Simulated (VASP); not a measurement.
# BaTiO3: structure and properties in VASP, part 4 of 7

Aim: relax BaTiO3 with r2SCAN, compute its properties on that cell and hold them against experiment. Left out of this account: 1 further run (core levels: core levels are not valid at this level). The start is a cell from a database of measured crystal structures.

VASP 6.6.1, plane waves and PAW; the level of theory is named at each step.

So far, gap on the k-mesh (eV): step 2 (relaxing cell and atoms (r2SCAN)) 2.37; step 3 (second relaxation) 2.37; step 4 (density, ELF and potential (r2SCAN)) 2.37; step 6 (total and projected DOS (r2SCAN)) 2.29. The relaxed cell has a = 3.987, c = 4.119 Å (conventional setting).

## (7) Vibrations at Γ (r2SCAN)

Level of this step: r2SCAN; plane waves and PAW (Ba_sv, Ti_sv, O) (VASP).

Zone-centre modes test whether the atoms sit at a minimum within this cell. IBRION = 6 takes the force constants from differences of forces between displaced cells, so the forces must be tight.

INCAR reads:

```
SYSTEM = BaTiO3
PREC = Accurate
ENCUT = 520
EDIFF = 1E-08
NELM = 100
ISMEAR = 0
SIGMA = 0.05
LREAL = .FALSE.
ALGO = Normal
METAGGA = R2SCAN
LASPH = .TRUE.
NBANDS = 26
LORBIT = 11
LWAVE = .FALSE.
LCHARG = .FALSE.
KPAR = 4
IBRION = 6
NFREE = 2
POTIM = 0.015
ISIF = 2
NSW = 1
```

POSCAR reads:

```
BaTiO3
1.0
    3.9873869246      0.0000000000      0.0000000000
    0.0000000000      3.9873869246      0.0000000000
    0.0000000000      0.0000000000      4.1187101708
Ba Ti O
1 1 3
Direct
    0.0000000000      0.0000000000      0.0066704939
    0.5000000000      0.5000000000      0.5251820461
    0.5000000000      0.5000000000      0.9706868149
    0.5000000000      0.0000000000      0.4872303225
    0.0000000000      0.5000000000      0.4872303225
```

KPOINTS reads:

```
Automatic mesh
0
Gamma
5 5 5
0 0 0
```

The projector-augmented-wave data sets are Ba_sv, Ti_sv and O (PBE family, release 64).

Run with:

```bash
$ mpirun -np 4 vasp_std
```

Log:

```text
[... set-up lines as in an earlier step ...]
 entering main loop
       N       E                     dE             d eps       ncg     rms          rms(c)
[... 15 cycles as in an earlier step ...]
DAV:  16    -0.742643283489E+02    0.13406E-06   -0.36304E-06  1268   0.124E-02    0.575E-03
DAV:  17    -0.742643279173E+02    0.43169E-06   -0.26508E-06  1280   0.111E-02    0.577E-04
DAV:  18    -0.742643278386E+02    0.78672E-07   -0.12267E-07  1086   0.240E-03    0.668E-04
DAV:  19    -0.742643278594E+02   -0.20852E-07   -0.23131E-08   900   0.129E-03    0.177E-04
DAV:  20    -0.742643278448E+02    0.14624E-07   -0.31219E-09   562   0.411E-04    0.888E-05
DAV:  21    -0.742643278547E+02   -0.99103E-08   -0.14560E-09   562   0.314E-04
   1 F= -.74264328E+02 E0= -.74264328E+02  d E =-.125236E-24
 Found     9 degrees of freedom:
 Finite differences POTIM= 0.01500 DOF=   9
 bond charge predicted
       N       E                     dE             d eps       ncg     rms          rms(c)
DAV:   1    -0.742606419840E+02    0.36859E-02   -0.35669E-01  2084   0.205E+00    0.122E-01
DAV:   2    -0.742635028978E+02   -0.28609E-02   -0.86038E-03  2308   0.472E-01    0.548E-02
DAV:   3    -0.742635516350E+02   -0.48737E-04   -0.14480E-04  2796   0.684E-02    0.301E-02
DAV:   4    -0.742635590499E+02   -0.74149E-05   -0.17305E-05  2200   0.311E-02    0.492E-03
DAV:   5    -0.742635595950E+02   -0.54511E-06   -0.31899E-06  2548   0.110E-02    0.194E-03
DAV:   6    -0.742635596001E+02   -0.51691E-08   -0.24341E-07  2678   0.396E-03    0.637E-04
DAV:   7    -0.742635595922E+02    0.78999E-08   -0.31042E-08  2016   0.167E-03
   2 F= -.74263560E+02 E0= -.74263560E+02  d E =-.127746E-24
[... from here on, the cycles between the ionic steps are left out ...]
   3 F= -.74263560E+02 E0= -.74263560E+02  d E =-.127388E-24
   4 F= -.74263766E+02 E0= -.74263766E+02  d E =-.349922E-25
   5 F= -.74263454E+02 E0= -.74263454E+02  d E =-.449520E-24
   6 F= -.74264164E+02 E0= -.74264164E+02  d E =-.947055E-25
   7 F= -.74264165E+02 E0= -.74264165E+02  d E =-.946132E-25
   8 F= -.74262610E+02 E0= -.74262610E+02  d E =-.711321E-22
   9 F= -.74262758E+02 E0= -.74262758E+02  d E =-.229280E-23
  10 F= -.74263637E+02 E0= -.74263637E+02  d E =-.137461E-24
  11 F= -.74263637E+02 E0= -.74263637E+02  d E =-.136346E-24
  12 F= -.74262759E+02 E0= -.74262759E+02  d E =-.705496E-26
  13 F= -.74262723E+02 E0= -.74262723E+02  d E =-.246887E-23
  14 F= -.74263659E+02 E0= -.74263659E+02  d E =-.127269E-24
  15 F= -.74263659E+02 E0= -.74263659E+02  d E =-.127549E-24
  16 F= -.74263627E+02 E0= -.74263627E+02  d E =-.124892E-24
  17 F= -.74263627E+02 E0= -.74263627E+02  d E =-.124425E-24
  18 F= -.74263675E+02 E0= -.74263675E+02  d E =-.455726E-25
 Finite differences progress:
  Degree of freedom:   9/  9
  Displacement:        1/  2
  Total:              17/ 18
 bond charge predicted
       N       E                     dE             d eps       ncg     rms          rms(c)
DAV:   1    -0.742652653003E+02   -0.15901E-02   -0.45374E+00  1420   0.116E+01    0.208E-01
DAV:   2    -0.742640414166E+02    0.12239E-02   -0.53810E-02  1488   0.140E+00    0.122E-01
DAV:   3    -0.742636870687E+02    0.35435E-03   -0.15772E-03  1876   0.231E-01    0.638E-02
DAV:   4    -0.742636068486E+02    0.80220E-04   -0.65372E-04  1508   0.183E-01    0.259E-02
DAV:   5    -0.742636195211E+02   -0.12672E-04   -0.10582E-04  1538   0.729E-02    0.173E-02
DAV:   6    -0.742636212056E+02   -0.16845E-05   -0.58584E-06  2008   0.180E-02    0.827E-03
DAV:   7    -0.742636211103E+02    0.95274E-07   -0.24248E-06  1646   0.123E-02    0.114E-03
DAV:   8    -0.742636211816E+02   -0.71282E-07   -0.45912E-07  1562   0.432E-03    0.980E-04
DAV:   9    -0.742636212061E+02   -0.24544E-07   -0.23957E-08  1304   0.120E-03    0.482E-04
DAV:  10    -0.742636212133E+02   -0.71677E-08   -0.89505E-09   846   0.802E-04
  19 F= -.74263621E+02 E0= -.74263621E+02  d E =-.331716E-24
 Finite differences progress:
  Degree of freedom:   9/  9
  Displacement:        2/  2
  Total:              18/ 18
```

Elapsed: 10 min, on 4 MPI ranks of Intel Xeon Platinum 8488C (Sapphire Rapids), shared host; peak memory 1.2 GiB; 40 min of CPU time.

From OUTCAR (step 7):

```text
   NELECT =      40.0000    total number of electrons

 E-fermi :   3.6823

 k-point     1 :       0.0000    0.0000    0.0000
  band No.  band energies     occupation
    ...
     16       1.9634      2.00000
     17       2.2267      2.00000
     18       2.8196      2.00000
     19       3.0134      2.00000
     20       3.0384      2.00000
     21       5.6965      0.00000
     22       6.1313      0.00000
     23       6.1672      0.00000
     24       7.8067      0.00000
     25       7.9810      0.00000
    ...

  Total        0.0345858     -0.0390702      0.0126731      0.0000000      0.0000000      0.0000000
  in kB        0.8461938     -0.9559130      0.3100660      0.0000000      0.0000000      0.0000000
  external PRESSURE =       0.0667823 kB  Pullay stress =       0.0000000 kB

 POSITION                                       TOTAL-FORCE (eV/Angst)
 -----------------------------------------------------------------------------------
      0.00000      0.00000      0.02747         0.000000      0.000000     -0.001644
      1.99369      1.99369      2.16307         0.000000      0.000000     -0.037019
      1.99369      1.99369      3.99798         0.000000      0.000000     -0.060798
      1.99369      0.00000      1.99176         0.000000      0.000000      0.089644
      0.00000      1.99369      2.00676         0.000000      0.000000      0.009817
 -----------------------------------------------------------------------------------
    total drift:                                0.000000      0.000000      0.013547

  FREE ENERGIE OF THE ION-ELECTRON SYSTEM (eV)
  ---------------------------------------------------
  free  energy   TOTEN  =       -74.2636212133 eV

  energy  without entropy=      -74.2636212133  energy(sigma->0) =      -74.26362121

 Eigenvectors and eigenvalues of the dynamical matrix
 ----------------------------------------------------

   1 f  =   16.251649 THz   102.112124 2PiTHz  542.096669 cm-1    67.211391 meV
             X         Y         Z           dx          dy          dz
      0.000000  0.000000  0.027474    -0.000000    0.000000    0.000340
      1.993693  1.993693  2.163073     0.000000    0.000000    0.172157
      1.993693  1.993693  3.997978    -0.000000   -0.000000   -0.890640
      1.993693  0.000000  2.006760    -0.000000    0.000000    0.297593
      0.000000  1.993693  2.006760     0.000000   -0.000000    0.297593

   2 f  =   14.129178 THz    88.776246 2PiTHz  471.298661 cm-1    58.433560 meV
             X         Y         Z           dx          dy          dz
      0.000000  0.000000  0.027474    -0.006101   -0.004159    0.000000
      1.993693  1.993693  2.163073     0.139302    0.094952   -0.000000
      1.993693  1.993693  3.997978    -0.376768   -0.256815    0.000000
      1.993693  0.000000  2.006760    -0.430398    0.395188   -0.000000
      0.000000  1.993693  2.006760     0.579771   -0.293371   -0.000000

   3 f  =   14.129178 THz    88.776246 2PiTHz  471.298661 cm-1    58.433560 meV
             X         Y         Z           dx          dy          dz
      0.000000  0.000000  0.027474    -0.004159    0.006101   -0.000000
      1.993693  1.993693  2.163073     0.094952   -0.139302    0.000000
      1.993693  1.993693  3.997978    -0.256815    0.376768   -0.000000
      1.993693  0.000000  2.006760    -0.293371   -0.579771    0.000000
      0.000000  1.993693  2.006760     0.395188    0.430398   -0.000000

   4 f  =   10.640649 THz    66.857169 2PiTHz  354.933841 cm-1    44.006168 meV
             X         Y         Z           dx          dy          dz
      0.000000  0.000000  0.027474     0.000000   -0.000000    0.051267
      1.993693  1.993693  2.163073     0.000000   -0.000000   -0.729258
      1.993693  1.993693  3.997978     0.000000    0.000000    0.171166
      1.993693  0.000000  2.006760    -0.000000   -0.000000    0.467042
      0.000000  1.993693  2.006760     0.000000   -0.000000    0.467042

[...]
X         Y         Z           dx          dy          dz
      0.000000  0.000000  0.027474    -0.508216   -0.395366   -0.000000
      1.993693  1.993693  2.163073     0.427595    0.332647    0.000000
      1.993693  1.993693  3.997978     0.220811    0.171779    0.000000
      1.993693  0.000000  2.006760     0.275091    0.186415    0.000000
      0.000000  1.993693  2.006760     0.239625    0.214006    0.000000

   9 f  =    5.386561 THz    33.844762 2PiTHz  179.676339 cm-1    22.277017 meV
             X         Y         Z           dx          dy          dz
      0.000000  0.000000  0.027474    -0.395366    0.508216    0.000000
      1.993693  1.993693  2.163073     0.332647   -0.427595   -0.000000
      1.993693  1.993693  3.997978     0.171779   -0.220811   -0.000000
      1.993693  0.000000  2.006760     0.214006   -0.239625   -0.000000
      0.000000  1.993693  2.006760     0.186415   -0.275091   -0.000000

  10 f  =    5.187315 THz    32.592865 2PiTHz  173.030220 cm-1    21.453003 meV
             X         Y         Z           dx          dy          dz
      0.000000  0.000000  0.027474    -0.000000   -0.000000    0.640311
      1.993693  1.993693  2.163073     0.000000    0.000000   -0.483426
      1.993693  1.993693  3.997978     0.000000    0.000000   -0.328657
      1.993693  0.000000  2.006760     0.000000    0.000000   -0.352339
      0.000000  1.993693  2.006760     0.000000    0.000000   -0.352339

  11 f/i=    0.023762 THz     0.149301 2PiTHz    0.792613 cm-1     0.098271 meV
             X         Y         Z           dx          dy          dz
      0.000000  0.000000  0.027474    -0.000000   -0.000000   -0.766403
      1.993693  1.993693  2.163073    -0.000000   -0.000000   -0.452597
      1.993693  1.993693  3.997978    -0.000000   -0.000000   -0.263530
      1.993693  0.000000  2.006760    -0.000000   -0.000000   -0.262997
      0.000000  1.993693  2.006760    -0.000000   -0.000000   -0.262997

  12 f/i=    0.027097 THz     0.170256 2PiTHz    0.903863 cm-1     0.112065 meV
             X         Y         Z           dx          dy          dz
      0.000000  0.000000  0.027474    -0.273591   -0.713818    0.000000
      1.993693  1.993693  2.163073    -0.162108   -0.422950    0.000000
      1.993693  1.993693  3.997978    -0.094211   -0.245803    0.000000
      1.993693  0.000000  2.006760    -0.094700   -0.249046    0.000000
      0.000000  1.993693  2.006760    -0.095454   -0.247078    0.000000

  13 f/i=    0.027097 THz     0.170256 2PiTHz    0.903863 cm-1     0.112065 meV
             X         Y         Z           dx          dy          dz
      0.000000  0.000000  0.027474    -0.713818    0.273591    0.000000
      1.993693  1.993693  2.163073    -0.422950    0.162108    0.000000
      1.993693  1.993693  3.997978    -0.245803    0.094211    0.000000
      1.993693  0.000000  2.006760    -0.247078    0.095454    0.000000
      0.000000  1.993693  2.006760    -0.249046    0.094700    0.000000

  14 f/i=    3.777957 THz    23.737605 2PiTHz  126.019089 cm-1    15.624369 meV
             X         Y         Z           dx          dy          dz
      0.000000  0.000000  0.027474    -0.001273   -0.003494   -0.000000
      1.993693  1.993693  2.163073    -0.235052   -0.644975   -0.000000
      1.993693  1.993693  3.997978     0.081048    0.222393   -0.000000
      1.993693  0.000000  2.006760     0.123214    0.550442   -0.000000
      0.000000  1.993693  2.006760     0.200601    0.338094   -0.000000

  15 f/i=    3.777957 THz    23.737605 2PiTHz  126.019089 cm-1    15.624369 meV
             X         Y         Z           dx          dy          dz
      0.000000  0.000000  0.027474     0.003494   -0.001273   -0.000000
      1.993693  1.993693  2.163073     0.644975   -0.235052    0.000000
      1.993693  1.993693  3.997978    -0.222393    0.081048    0.000000
      1.993693  0.000000  2.006760    -0.338094    0.200601    0.000000
      0.000000  1.993693  2.006760    -0.550442    0.123214    0.000000

 ELASTIC MODULI CONTR FROM IONIC RELAXATION (kBar)
 Direction    XX          YY          ZZ          XY          YZ          ZX
 --------------------------------------------------------------------------------
 XX         -80.8435     26.6816   -188.2321      0.0000      0.0000     -0.0000
 YY          26.6816    -80.8435   -188.2321      0.0000      0.0000     -0.0000
 ZZ        -188.2321   -188.2321  -1738.5005      0.0000      0.0000     -0.0000
 XY           0.0000      0.0000      0.0000      0.0000      0.0000      0.0000
 YZ           0.0000      0.0000      0.0000      0.0000    -20.8891     -0.0000
 ZX          -0.0000     -0.0000     -0.0000      0.0000     -0.0000    -20.8903
 --------------------------------------------------------------------------------

[... 8 parts as in an earlier step ...]

[... 9 further parts left out ...]
```

The last energy, forces, stress and levels in OUTCAR belong to the last displaced cell, not to the cell of POSCAR.

This step gave:

```
bands                     : 26
irreducible k-points      : 18
pressure of the cell      : 0.03183 GPa
largest force of the cell : 0.008178 eV/Å
```

Transverse limit, no LO-TO splitting. The modes at Γ (shares of kinetic energy by element, %) (negative means imaginary):

```csv
mode,frequency (cm⁻¹),symmetry,Ba %,Ti %,O %
1,-126.0,E,0,47,53
2,-126.0,E,0,47,53
3,-0.9,acoustic,58,21,21
4,-0.9,acoustic,58,21,21
5,-0.8,acoustic,59,20,21
6,173.0,A1,41,23,36
7,179.7,E,41,29,29
8,179.7,E,41,29,29
9,300.6,B,0,0,100
10,308.8,E,0,0,100
11,308.8,E,0,0,100
12,354.9,A1,0,53,47
13,471.3,E,0,3,97
14,471.3,E,0,3,97
15,542.1,A1,0,3,97
```

Displacements in mode 1 (-126.0 cm⁻¹), the largest set to 1:
```
Ba1  0.00  0.00  0.00
Ti2  0.68 -0.25  0.00
O3  -0.40  0.15  0.00
O4  -0.61  0.36  0.00
O5  -1.00  0.22  0.00
```

Displacements in mode 10 (308.8 cm⁻¹), the largest set to 1:
```
Ba1 -0.01  0.01  0.00
Ti2 -0.02  0.03  0.00
O3   0.59 -1.00  0.00
O4  -0.49 -0.04  0.00
O5   0.03  0.83  0.00
```

The three acoustic modes lie within 0.9 cm⁻¹ of zero, but 2 optical modes are imaginary, so the cell is a saddle point and not a minimum. By the characters of their eigenvectors the optical modes sort into (cm⁻¹) Raman active: E 126i, A1 173, E 180, B 301, E 309, A1 355, E 471, A1 542; infrared active: E 126i, A1 173, E 180, E 309, A1 355, E 471, A1 542. B labels carry no number here, since it depends on the setting of the axes.

[end of part 4 of 7]

[Lines on the potential files, build, host, timing and source positions are cut from VASP's logs without a mark.]

[Logs are printed without paths, hosts, clocks, repeated set-up lines and the standing remarks that a program may print on its own settings, such as how far it seeks lower states.]

[Hosts, paths, dates, database ids (printed as entryN), source tags and the programs' standing remarks are cut or masked in the printed files.]

[A measured line is paired with the nearest computed mode of its activity, which favours agreement.]

[In band tables of VASP the shares of atoms and orbitals are scaled to a sum of 1 inside the atoms' spheres.]
